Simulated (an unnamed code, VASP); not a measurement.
# GeCl2 in two plane-wave programs, part 2 of 2

Wanted: the spread between two codes on one cell, functional and k mesh. The cell is generated by rule, not measured, and may not be a known phase. The cell is taken from a series of runs on this material, whose earlier steps may have relaxed, scaled, displaced or heated it; both programs get it as it stands.

VASP 6.6.1 and the unnamed code.

So far: The starting structure; the unnamed code: zone-centre phonons, PBEsol.

## (3) VASP: zone-centre phonons, PBEsol

Level of this step: PBEsol; plane waves and PAW (Ge_d, Cl); invented cell (VASP).

The same cell, functional and mesh now go to VASP, with its own data sets.

Lines of VASP's logs that name or quote its potential files are left out.

Input file INCAR:

```
SYSTEM = GeCl2
PREC = Accurate
ENCUT = 500
EDIFF = 1E-08
NELM = 120
ISMEAR = 0
SIGMA = 0.01
LREAL = .FALSE.
ALGO = Normal
GGA = PS
NBANDS = 20
LORBIT = 11
LWAVE = .FALSE.
LCHARG = .FALSE.
ISIF = 2
IBRION = 8
LASPH = .TRUE.
GGA_COMPAT = .FALSE.
EFERMI = MIDGAP
KPAR = 2
```

Input file POSCAR:

```
GeCl2
1.0
    0.0000000000      3.2449479433      3.2449479433
    3.2449479433      0.0000000000      3.2449479433
    3.2449479433      3.2449479433      0.0000000000
Ge Cl
1 2
Direct
    0.0000000000      0.0000000000      0.0000000000
    0.2500000000      0.2500000000      0.2500000000
    0.7500000000      0.7500000000      0.7500000000
```

Input file KPOINTS:

```
Automatic mesh
0
Gamma
8 8 8
0 0 0
```

The projector-augmented-wave data sets are Ge_d and Cl (PBE family, release 64).

Started as:

```sh
$ mpirun -np 2 vasp_std
```

Numbers of over 12 decimals in the logs are rounded to 6 here.

What it wrote:

```text
[banner, memory and clock lines left out]
running    2 mpi-ranks, on    1 nodes
 distrk:  each k-point on    1 cores,    2 groups
 distr:  one band on    1 cores,    1 groups

 POSCAR found type information on POSCAR GeCl
 POSCAR found :  2 types and       3 ions
|                                                                             |
|               ----> ADVICE to this user running VASP <----                  |
|                                                                             |
|     You enforced a specific xc type in the INCAR file but a different       |
|     [... a line on the potential file left out ...]
|     I HOPE YOU KNOW WHAT YOU ARE DOING!                                     |
|                                                                             |

 LDA part: xc-table for (Slater+PW92), standard interpolation
 POSCAR, INCAR and KPOINTS ok, starting setup
 FFT: planning ... GRIDC
 FFT: planning ... GRID_SOFT
 FFT: planning ... GRID
 WAVECAR not read
 entering main loop
       N       E                     dE             d eps       ncg     rms          rms(c)
DAV:   1     0.235010066891E+03    0.23501E+03   -0.13455E+04  1412   0.249E+03
DAV:   2     0.196121207118E+02   -0.21540E+03   -0.20557E+03  1356   0.604E+02
DAV:   3    -0.100938460070E+02   -0.29706E+02   -0.29328E+02  1356   0.135E+02
DAV:   4    -0.112740943761E+02   -0.11802E+01   -0.11785E+01  1360   0.303E+01
DAV:   5    -0.113062624079E+02   -0.32168E-01   -0.32166E-01  1472   0.524E+00    0.586E+00
DAV:   6    -0.108676609861E+02    0.43860E+00   -0.10924E+00  1576   0.734E+00    0.338E+00
DAV:   7    -0.108503626010E+02    0.17298E-01   -0.21437E-01  1428   0.240E+00    0.169E+00
DAV:   8    -0.108523169617E+02   -0.19544E-02   -0.36148E-02  1508   0.192E+00    0.234E-01
DAV:   9    -0.108511649228E+02    0.11520E-02   -0.57668E-03  1648   0.698E-01    0.720E-02
DAV:  10    -0.108513301217E+02   -0.16520E-03   -0.48834E-04  1256   0.131E-01    0.403E-02
DAV:  11    -0.108513792771E+02   -0.49155E-04   -0.46919E-05  1288   0.425E-02    0.242E-02
DAV:  12    -0.108513832842E+02   -0.40071E-05   -0.75975E-06  1300   0.343E-02    0.121E-02
DAV:  13    -0.108513849393E+02   -0.16551E-05   -0.49476E-06  1224   0.209E-02    0.172E-03
DAV:  14    -0.108513848122E+02    0.12713E-06   -0.62701E-07  1348   0.102E-02    0.106E-03
DAV:  15    -0.108513848480E+02   -0.35789E-07   -0.43095E-08  1244   0.194E-03    0.721E-04
DAV:  16    -0.108513848791E+02   -0.31122E-07   -0.69218E-09   944   0.564E-04    0.100E-04
DAV:  17    -0.108513848687E+02    0.10409E-07   -0.71781E-10   740   0.318E-04    0.502E-05
DAV:  18    -0.108513848682E+02    0.44338E-09   -0.15081E-10   664   0.149E-04
   1 F= -.10851385E+02 E0= -.10851385E+02  d E =0.000000E+00
 Linear response reoptimize wavefunctions to high precision
DAV:   1    -0.108513848699E+02   -0.16321E-08   -0.53759E-11   720   0.104E-04
DAV:   2    -0.108513848700E+02   -0.11460E-09   -0.50228E-12   652   0.493E-05
DAV:   3    -0.108513848700E+02    0.86402E-11    0.83194E-12   664   0.300E-05
 Linear response DOF=           2
 Linear response progress:
  Degree of freedom:   1/  2
       N       E                     dE             d eps       ncg     rms          rms(c)
RMM:   1    -0.191031419799E+00   -0.19103E+00    0.32598E+00  2766   0.389E+01
RMM:   2    -0.196307803721E+00   -0.52764E-02   -0.97005E-03  4316   0.659E-01    0.791E-02
RMM:   3    -0.195882622702E+00    0.42518E-03   -0.55444E-04  4585   0.178E-01    0.437E-02
RMM:   4    -0.195482196759E+00    0.40043E-03   -0.11117E-04  4889   0.776E-02    0.122E-02
RMM:   5    -0.195448083678E+00    0.34113E-04   -0.14115E-05  5154   0.294E-02    0.258E-03
RMM:   6    -0.195452418191E+00   -0.43345E-05   -0.32285E-06  5108   0.118E-02    0.734E-04
RMM:   7    -0.195457634213E+00   -0.52160E-05   -0.99627E-07  5099   0.560E-03    0.238E-04
RMM:   8    -0.195458250203E+00   -0.61599E-06   -0.33242E-07  5242   0.294E-03    0.132E-04
RMM:   9    -0.195460607114E+00   -0.23569E-05   -0.48767E-07  5139   0.162E-03    0.416E-05
RMM:  10    -0.195460453991E+00    0.15312E-06   -0.38955E-07  5233   0.100E-03    0.494E-05
RMM:  11    -0.195460846310E+00   -0.39232E-06   -0.40952E-07  5250   0.628E-04    0.279E-05
RMM:  12    -0.195461086750E+00   -0.24044E-06   -0.20152E-07  5285   0.423E-04    0.138E-05
RMM:  13    -0.195461341508E+00   -0.25476E-06   -0.15069E-07  5248   0.296E-04    0.453E-06
RMM:  14    -0.195461187833E+00    0.15368E-06   -0.64098E-08  4964   0.217E-04    0.144E-05
RMM:  15    -0.195461275958E+00   -0.88126E-07   -0.60369E-08  5047   0.155E-04    0.981E-06
RMM:  16    -0.195461327156E+00   -0.51198E-07   -0.36960E-08  5285   0.118E-04    0.656E-06
RMM:  17    -0.195461367665E+00   -0.40509E-07   -0.14124E-08  5406   0.911E-05    0.400E-06
RMM:  18    -0.195461418752E+00   -0.51087E-07    0.18354E-09  5314   0.731E-05    0.768E-07
RMM:  19    -0.195461420998E+00   -0.22456E-08   -0.10227E-08  4619   0.583E-05    0.117E-06
 first order change of Fermi-energy   0.15636E-03
 force on displaced ion       1 direction 1 :   0.386   0.000   0.000
 Linear response progress:
  Degree of freedom:   2/  2
       N       E                     dE             d eps       ncg     rms          rms(c)
RMM:   1    -0.197642037879E+00   -0.19764E+00    0.81940E-03  8337   0.221E+00
RMM:   2    -0.196327294257E+00    0.13147E-02   -0.76710E-03  7017   0.515E-01    0.805E-02
RMM:   3    -0.196736430424E+00   -0.40914E-03   -0.23143E-04  7412   0.937E-02    0.368E-02
RMM:   4    -0.197055351800E+00   -0.31892E-03   -0.39173E-05  7478   0.349E-02    0.778E-03
RMM:   5    -0.197054424636E+00    0.92716E-06   -0.10774E-06  7597   0.811E-03    0.382E-03
RMM:   6    -0.197038021404E+00    0.16403E-04   -0.15689E-07  7259   0.345E-03    0.157E-03
RMM:   7    -0.197048262072E+00   -0.10241E-04   -0.86689E-08  7520   0.129E-03    0.546E-04
RMM:   8    -0.197045073629E+00    0.31884E-05   -0.19265E-08  7607   0.426E-04    0.948E-05
RMM:   9    -0.197044404467E+00    0.66916E-06    0.42155E-08  7583   0.212E-04    0.301E-05
RMM:  10    -0.197044605811E+00   -0.20134E-06    0.22322E-07  7829   0.103E-04    0.325E-05
RMM:  11    -0.197044630411E+00   -0.24601E-07   -0.15204E-08  7567   0.846E-05    0.637E-06
RMM:  12    -0.197044634986E+00   -0.45745E-08    0.84198E-08  8202   0.693E-05    0.184E-06
 first order change of Fermi-energy   0.34413E-05
 force on displaced ion       2 direction 1 :  -2.444   0.000   0.000
 Linear response finished
```

Hardware: 2 MPI ranks of Intel Xeon Platinum 8259CL at 2.50GHz (Skylake/Cascade Lake), shared host.

OUTCAR, selected parts (step 3):

```text
ion  position               nearest neighbor table
   1  0.000  0.000  0.000-
   2  0.250  0.250  0.250-
   3  0.750  0.750  0.750-

  LATTYP: Found a face centered cubic cell.
 ALAT       =     6.4898958866

 Subroutine GETGRP returns: Found 48 space group operations
 (whereof 48 operations were pure point group operations)

The static configuration has the point symmetry O_h .

 Found     29 irreducible k-points:

   k-points           NKPTS =     29   k-points in BZ     NKDIM =     29   number of bands    NBANDS=     20

   dimension x,y,z NGX =    36 NGY =   36 NGZ =   36
   dimension x,y,z NGXF=    72 NGYF=   72 NGZF=   72

   ENCUT  =  500.0 eV  36.75 Ry    6.06 a.u.   8.37  8.37  8.37*2*pi/ulx,y,z

   NELECT =      28.0000    total number of electrons

 k-points in reciprocal lattice and weights: Automatic mesh
   0.00000000  0.00000000  0.00000000       0.002
   0.12500000  0.00000000  0.00000000       0.016
   0.25000000  0.00000000  0.00000000       0.016
   0.37500000  0.00000000  0.00000000       0.016
   0.50000000  0.00000000  0.00000000       0.008
   0.12500000  0.12500000  0.00000000       0.012
   0.25000000  0.12500000  0.00000000       0.047
   0.37500000  0.12500000  0.00000000       0.047
   0.50000000  0.12500000  0.00000000       0.047
[...]
-0.37500000  0.50000000  0.12500000       0.023
  -0.25000000  0.50000000  0.25000000       0.012

 average (electrostatic) potential at core
       1 -76.2056       2 -92.1963       3 -92.1963

  Total       -0.0296226     -0.0296226     -0.0296226      0.0000000     -0.0000000      0.0000000
  in kB       -0.6945144     -0.6945144     -0.6945144      0.0000000     -0.0000000      0.0000000
  external PRESSURE =      -0.6945144 kB  Pullay stress =       0.0000000 kB

  energy-cutoff  :      500.00
  volume of cell :       68.34
      direct lattice vectors                 reciprocal lattice vectors
     0.000000000  3.244947943  3.244947943    -0.154085677  0.154085677  0.154085677
     3.244947943  0.000000000  3.244947943     0.154085677 -0.154085677  0.154085677
     3.244947943  3.244947943  0.000000000     0.154085677  0.154085677 -0.154085677

 POSITION                                       TOTAL-FORCE (eV/Angst)
 -----------------------------------------------------------------------------------
      0.00000      0.00000      0.00000        -0.000000      0.000000     -0.000000
      1.62247      1.62247      1.62247         0.000000      0.000000      0.000000
      4.86742      4.86742      4.86742        -0.000000     -0.000000      0.000000
 -----------------------------------------------------------------------------------
    total drift:                               -0.000000      0.000000      0.000000

 Eigenvectors and eigenvalues of the dynamical matrix
 ----------------------------------------------------

   1 f  =    5.933944 THz    37.284071 2PiTHz  197.935072 cm-1    24.540810 meV
             X         Y         Z           dx          dy          dz
      0.000000  0.000000  0.000000     0.000000   -0.000000    0.000000
      1.622474  1.622474  1.622474     0.674866    0.211084   -0.000000
      4.867422  4.867422  4.867422    -0.674866   -0.211084    0.000000

   2 f  =    5.933944 THz    37.284071 2PiTHz  197.935072 cm-1    24.540810 meV
             X         Y         Z           dx          dy          dz
      0.000000  0.000000  0.000000    -0.000000    0.000000    0.000000
      1.622474  1.622474  1.622474     0.211084   -0.674866    0.000000
      4.867422  4.867422  4.867422    -0.211084    0.674866    0.000000

   3 f  =    5.933944 THz    37.284071 2PiTHz  197.935072 cm-1    24.540810 meV
             X         Y         Z           dx          dy          dz
      0.000000  0.000000  0.000000     0.000000   -0.000000    0.000000
      1.622474  1.622474  1.622474    -0.000000    0.000000   -0.707107
      4.867422  4.867422  4.867422     0.000000   -0.000000    0.707107

   4 f  =    0.053463 THz     0.335916 2PiTHz    1.783321 cm-1     0.221104 meV
             X         Y         Z           dx          dy          dz
      0.000000  0.000000  0.000000     0.018586   -0.005058    0.733055
      1.622474  1.622474  1.622474     0.012185   -0.003316    0.480593
      4.867422  4.867422  4.867422     0.012185   -0.003316    0.480593

   5 f  =    0.053463 THz     0.335916 2PiTHz    1.783321 cm-1     0.221104 meV
             X         Y         Z           dx          dy          dz
      0.000000  0.000000  0.000000     0.039832    0.732214    0.004042
      1.622474  1.622474  1.622474     0.026114    0.480042    0.002650
      4.867422  4.867422  4.867422     0.026114    0.480042    0.002650

   6 f  =    0.053463 THz     0.335916 2PiTHz    1.783321 cm-1     0.221104 meV
             X         Y         Z           dx          dy          dz
      0.000000  0.000000  0.000000    -0.731990    0.039716    0.018833
      1.622474  1.622474  1.622474    -0.479895    0.026038    0.012347
      4.867422  4.867422  4.867422    -0.479895    0.026038    0.012347

   7 f/i=    1.678534 THz    10.546538 2PiTHz   55.989857 cm-1     6.941854 meV
             X         Y         Z           dx          dy          dz
      0.000000  0.000000  0.000000    -0.061709    0.677089   -0.000997
      1.622474  1.622474  1.622474     0.047063   -0.516386    0.000760
      4.867422  4.867422  4.867422     0.047063   -0.516386    0.000760

   8 f/i=    1.678534 THz    10.546538 2PiTHz   55.989857 cm-1     6.941854 meV
             X         Y         Z           dx          dy          dz
      0.000000  0.000000  0.000000     0.673892    0.061515    0.065918
      1.622474  1.622474  1.622474    -0.513948   -0.046915   -0.050273
      4.867422  4.867422  4.867422    -0.513948   -0.046915   -0.050273

   9 f/i=    1.678534 THz    10.546538 2PiTHz   55.989857 cm-1     6.941854 meV
             X         Y         Z           dx          dy          dz
      0.000000  0.000000  0.000000     0.065736    0.004995   -0.676693
      1.622474  1.622474  1.622474    -0.050134   -0.003809    0.516084
      4.867422  4.867422  4.867422    -0.050134   -0.003809    0.516084

 ELASTIC MODULI CONTR FROM IONIC RELAXATION (kBar)
 Direction    XX          YY          ZZ          XY          YZ          ZX
 --------------------------------------------------------------------------------
 XX          -0.0000      0.0000      0.0000      0.0000     -0.0000      0.0000
 YY           0.0000     -0.0000      0.0000      0.0000      0.0000     -0.0000
 ZZ           0.0000      0.0000     -0.0000     -0.0000      0.0000      0.0000
 XY           0.0000      0.0000     -0.0000    -43.4714      0.0000      0.0000
 YZ          -0.0000      0.0000      0.0000      0.0000    -43.4714      0.0000
 ZX           0.0000     -0.0000      0.0000      0.0000      0.0000    -43.4714
 --------------------------------------------------------------------------------
```

## (4) Comparison

Known differences besides the potentials themselves: fixed occupations in the unnamed code, narrow Gaussian smearing in VASP; VASP's run holds the zone centre alone; the cutoff is 420 eV in the unnamed code and 500 eV in VASP; the unnamed code makes its cores anew for this functional, VASP keeps those of its PBE data sets. Total energies have different zeros and are not compared.

The two programs side by side:

| quantity | unnamed code | VASP | difference |
| --- | --- | --- | --- |
| optical mode 1 to 3 (imaginary, printed as negative) (cm⁻¹) | -57.9 | -56.0 | -1.9 |
| optical mode 4 to 6 (cm⁻¹) | 197.7 | 197.9 | -0.13 % |

Modes are paired by rising frequency, not by their patterns, so a pair may set unlike modes beside each other; they are those without the splitting of longitudinal modes.

## (5) What came out

```
r.m.s. difference of the optical zone-centre modes, each program's sorted by frequency (zone-centre phonons, PBEsol) : 1.4 cm⁻¹
```

**Reading.** The r.m.s. difference of the optical zone-centre modes, each program's sorted by frequency is 1.4 cm⁻¹ (zone-centre phonons, PBEsol). How closely two codes agree says nothing of how well the functional describes the real material.

[Lines on the potential files, build, host, timing and source positions are cut from VASP's logs without a mark.]

[Logs are printed without paths, hosts, clocks, repeated set-up lines and the standing remarks that a program may print on its own settings, such as how far it seeks lower states.]

[Hosts, paths, dates, database ids (printed as entryN), source tags and the programs' standing remarks are cut or masked in the printed files.]

[VASP runs that did not converge can be left out without a line of their own.]
